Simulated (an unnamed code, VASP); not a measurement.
# TiTe2: VASP beside the unnamed code, part 3 of 3

One calculation is typed for both programs; each brings its own data sets. How far apart do they land? The cell is taken from a series of runs on this material, whose earlier steps may have relaxed, scaled, displaced or heated it; both programs get it as it stands.

VASP 6.6.1 and the unnamed code.

So far: The starting structure; the unnamed code: zone-centre phonons, PBE, pair 1; VASP: zone-centre phonons, PBE, pair 1; Differences.

### 5. The unnamed code: zone-centre phonons, PBE, pair 2

Level of this step: the unnamed code beside VASP: Kohn-Sham DFT, plane waves, PBE (unnamed code).

Second derivatives magnify differences that forces hide, and they need a tight electronic threshold.

The cell is taken from a series of runs on this material, whose earlier steps may have relaxed, scaled, displaced or heated it; both programs get it as it stands.

File input.yaml:

```yaml
crystal:
  lattice:
    - [3.7103899003, 0.0, 0.0]
    - [-1.8551949501, 3.2132919116, 0.0]
    - [0.0, 0.0, 31.0]
  atoms:
    - { symbol: Ti, position: [0.3333333333, 0.6666666667, 0.3225806452] }
    - { symbol: Te, position: [0.6666666667, 0.3333333333, 0.3805489062] }
    - { symbol: Te, position: [0.6666666667, 0.3333333333, 0.2646123841] }
  periodic: [true, true, false]
kpoints:
  mp_grid: { grid: [12, 12, 1] }
hamiltonian:
  xc: pbe
  pseudopotentials: { kind: paw, paw: { folder: soft_1 } }
scf:
  occupations: { method: gaussian, width: 0.01 }
output:
  eigenvalues: true
phonons:
  method: dfpt
```

Started as:

```console
$ dft run input.yaml --threads 4 --pin off --max-ram 16384MiB --backend cpu --events-out ev --progress --plain --runs-dir out
```

Numbers of over 12 decimals in the logs are rounded to 6 here.

What it wrote:

```text
[...]
Crystal: 3 atoms, lattice volume = 369.600 Å³
Basis set: ecut = 420 eV, 7255 PW (Γ), exchange–correlation on 50×50×432 points (8 copies of the dense FFT grid, shifted against one another)
Bands: 27, of which v1, the nominal top of the filled ones, is band 22 counted from 1 (21 counted from 0)
Symmetry: 12 space group operations
[...]
k-point 2: bands = [... 18 lower, -6.5397, -5.8180, -5.7027, -5.6087, -4.5750, -3.0961, -3.0026, -2.7405, ... 1 higher]
  k-point 42: bands = [... 18 lower, -7.8293, -7.3458, -7.2195, -5.9268, -4.6452, -3.4168, -3.3066, -2.9040, ... 1 higher]
[...]
ASR residual: 3.937e-5 → 0.000e0 eV/Å²; symmetrization residual: 1.969e-5 eV/Å²
[...]
ASR residual per site (eV/Å²): 3.94e-5 2.31e-5 2.15e-5
  Γ frequencies (cm⁻¹): 0.00 0.00 0.00 58.84 58.84 147.77 179.63 179.63 262.07
[...]
[key lines of the parts left out:]
SCF converged after 14 iterations
Free energy (F): -16461.540043 eV
Fermi energy:    -5.163791 eV
```

It took 91 s on 4 threads of Arm Neoverse V1, shared host; peak memory 1.7 GiB.

### 6. VASP: zone-centre phonons, PBE, pair 2

The same cell, functional, mesh and smearing now go to VASP, with its own data sets.

File INCAR:

```
SYSTEM = TiTe2
PREC = Accurate
ENCUT = 500
EDIFF = 1E-08
NELM = 120
ISMEAR = 0
SIGMA = 0.01
LREAL = .FALSE.
ALGO = Normal
GGA = PE
NBANDS = 18
LASPH = .TRUE.
LORBIT = 11
LWAVE = .FALSE.
LCHARG = .FALSE.
ISIF = 2
IBRION = 8
GGA_COMPAT = .FALSE.
NELMDL = -8
KPAR = 2
```

File POSCAR:

```
TiTe2
1.0
    3.7103899003      0.0000000000      0.0000000000
   -1.8551949501      3.2132919116      0.0000000000
    0.0000000000      0.0000000000     31.0000000000
Ti Te
1 2
Direct
    0.3333333333      0.6666666667      0.3225806452
    0.6666666666      0.3333333334      0.3805489063
    0.6666666666      0.3333333334      0.2646123842
```

File KPOINTS:

```
Automatic mesh
0
Gamma
12 12 1
0 0 0
```

The projector-augmented-wave data sets are Ti_sv and Te (PBE family, release 64).

Started as:

```console
$ mpirun -np 2 vasp_std
```

What it wrote:

```text
[... set-up lines as in an earlier step ...]
 entering main loop
       N       E                     dE             d eps       ncg     rms          rms(c)
DAV:   1     0.149404523563E+03    0.14940E+03   -0.98553E+03   836   0.933E+02
DAV:   2     0.178419439137E+01   -0.14762E+03   -0.14560E+03   934   0.220E+02
DAV:   3    -0.169689670626E+02   -0.18753E+02   -0.18644E+02  1298   0.717E+01
DAV:   4    -0.180437429674E+02   -0.10748E+01   -0.10700E+01   926   0.170E+01
[...]
DAV:  30    -0.158760576938E+02   -0.13022E-06   -0.11556E-09   624   0.256E-04    0.801E-05
DAV:  31    -0.158760577769E+02   -0.83128E-07   -0.57855E-10   584   0.198E-04    0.597E-05
DAV:  32    -0.158760577847E+02   -0.77966E-08    0.75150E-10   404   0.597E-05
   1 F= -.15876058E+02 E0= -.15876058E+02  d E =-.389047E-11
 Linear response reoptimize wavefunctions to high precision
DAV:   1    -0.158760577876E+02   -0.29195E-08    0.80486E-10   432   0.351E-05
DAV:   2    -0.158760577877E+02   -0.92768E-10    0.81759E-10   400   0.114E-05
 Linear response DOF=           4
 Linear response progress:
[...]
RMM:  12    -0.412304775579E-01   -0.85238E-08    0.20266E-07  7206   0.262E-04    0.193E-05
RMM:  13    -0.412304854896E-01   -0.79317E-08   -0.15123E-07  7213   0.139E-04    0.111E-05
RMM:  14    -0.412304846156E-01    0.87400E-09    0.37837E-08  7052   0.812E-05    0.376E-06
 first order change of Fermi-energy   0.19219E-04
 force on displaced ion       2 direction 1 :  -2.009   0.001   0.001
 Linear response progress:
  Degree of freedom:   4/  4
       N       E                     dE             d eps       ncg     rms          rms(c)
RMM:   1    -0.828470015874E-01   -0.82847E-01    0.37008E-02  1574   0.122E+00
RMM:   2    -0.816063928257E-01    0.12406E-02   -0.47040E-03  1469   0.338E-01    0.115E-01
RMM:   3    -0.818085322563E-01   -0.20214E-03   -0.10108E-03  1313   0.229E-01    0.130E-01
RMM:   4    -0.816124484637E-01    0.19608E-03   -0.40079E-04  1303   0.166E-01    0.504E-02
[...]
RMM:  17    -0.816859121217E-01   -0.13468E-07   -0.45916E-08  1730   0.543E-05    0.101E-05
RMM:  18    -0.816859235573E-01   -0.11436E-07    0.49830E-09  1614   0.413E-05    0.830E-06
RMM:  19    -0.816859222192E-01    0.13382E-08   -0.25630E-08  1601   0.282E-05    0.551E-06
 first order change of Fermi-energy   0.91233E+00
 force on displaced ion       2 direction 3 :   0.000   0.000  -7.686
 Linear response finished
```

OUTCAR, selected parts (step 6):

```text
  Total        0.5700793      0.5700793      0.0391646      0.0000000      0.0000000      0.0000000
  in kB        2.4712373      2.4712373      0.1697748      0.0000000      0.0000000      0.0000000
  external PRESSURE =       1.7040831 kB  Pullay stress =       0.0000000 kB

 POSITION                                       TOTAL-FORCE (eV/Angst)
 -----------------------------------------------------------------------------------
     -0.00000      2.14219     10.00000         0.000000     -0.000000     -0.000000
      1.85519      1.07110     11.79702        -0.000000     -0.000000      0.014378
      1.85519      1.07110      8.20298        -0.000000      0.000000     -0.014378
 -----------------------------------------------------------------------------------
    total drift:                                0.000001     -0.000000     -0.000031

[... 2 further parts left out ...]
```

### 7. Side by side

What differs besides the data sets and the points named for the pairs above, as far as they apply: the data sets hold 44 valence electrons in the unnamed code (on its PAW soft_1 files) and 24 in VASP. Total energies have different zeros and are not compared.

The two programs side by side:

```
                  quantity  unnamed  VASP  difference
optical mode 1 to 2 (cm⁻¹)    58.8   58.7     +0.23 %
     optical mode 3 (cm⁻¹)   147.8  148.0     -0.16 %
optical mode 4 to 5 (cm⁻¹)   179.6  180.0     -0.22 %
     optical mode 6 (cm⁻¹)   262.1  261.8     +0.10 %
```

Modes are paired by rising frequency, not by their patterns, so a pair may set unlike modes beside each other; they are those without the splitting of longitudinal modes. Where the cell holds vacuum, a pressure given here is an average over it and none of the material.

### 8. Outcome

| Property | Result |
| --- | --- |
| r.m.s. difference of the optical zone-centre modes, each program's sorted by frequency (zone-centre phonons, PBE, pair 1) | 11 cm⁻¹ |
| difference in optical mode 3 (zone-centre phonons, PBE, pair 1) | -23.1 % |
| r.m.s. difference of the optical zone-centre modes, each program's sorted by frequency (zone-centre phonons, PBE, pair 2) | 0.28 cm⁻¹ |

What this shows: The r.m.s. difference of the optical zone-centre modes, each program's sorted by frequency is 11 cm⁻¹ (zone-centre phonons, PBE, pair 1). The data sets hold unlike numbers of valence electrons (44 in the unnamed code and 24 in VASP), so part of the differences may come from the potentials. Among the rows given in per cent, the largest difference of the zone-centre phonons, PBE, pair 1 pair is in optical mode 3, -23.1 %. What causes the difference of the zone-centre phonons, PBE, pair 1 pair stays open here. VASP runs on this material, other cells and data sets included, that failed, so that no pair exists: zone-centre phonons, PBE (timeout). How closely two codes agree says nothing of how well the functional describes the real material.

[Lines on the potential files, build, host, timing and source positions are cut from VASP's logs without a mark.]

[Logs are printed without paths, hosts, clocks, repeated set-up lines and the standing remarks that a program may print on its own settings, such as how far it seeks lower states.]

[Hosts, paths, dates, database ids (printed as entryN), source tags and the programs' standing remarks are cut or masked in the printed files.]

[VASP runs that did not converge can be left out without a line of their own.]
